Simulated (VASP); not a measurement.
Input:

```
CELL_PARAMETERS angstrom
     11.31114     0.00000     0.00000
      0.00000     3.92877     0.00000
      0.00000     0.00000     4.50063
ATOMIC_POSITIONS crystal
  Sn 0.62163 0.25000 0.36954
  Sn 0.37837 0.75000 0.63046
  Sn 0.87837 0.75000 0.86954
  Sn 0.12163 0.25000 0.13046
  S  0.34750 0.25000 0.01060
  S  0.65250 0.75000 0.98940
  S  0.15250 0.75000 0.51060
  S  0.84750 0.25000 0.48940
```

Level of theory: PBE GGA, VASP's PBE PAW potentials (set 64) (plane waves; VASP). Run with 300 eV cut-off, 2×5×5 Γ-centred mesh, Gaussian smearing of 0.010 eV, potentials Sn_d S.

At this cut-off the stress carries a Pulay error, which pulls relaxed volumes low.

Question: Give the stress tensor in GPa (positive for a compressed cell).

Answer: 
```
2.19  0.00  0.00
0.00  2.47  0.00
0.00  0.00  1.70
```
The pressure is its mean diagonal, 2.12 GPa.

The structure comes from a computed database's SnS entry; how it stands against other phases isn't given here. The cell was not relaxed at this level.
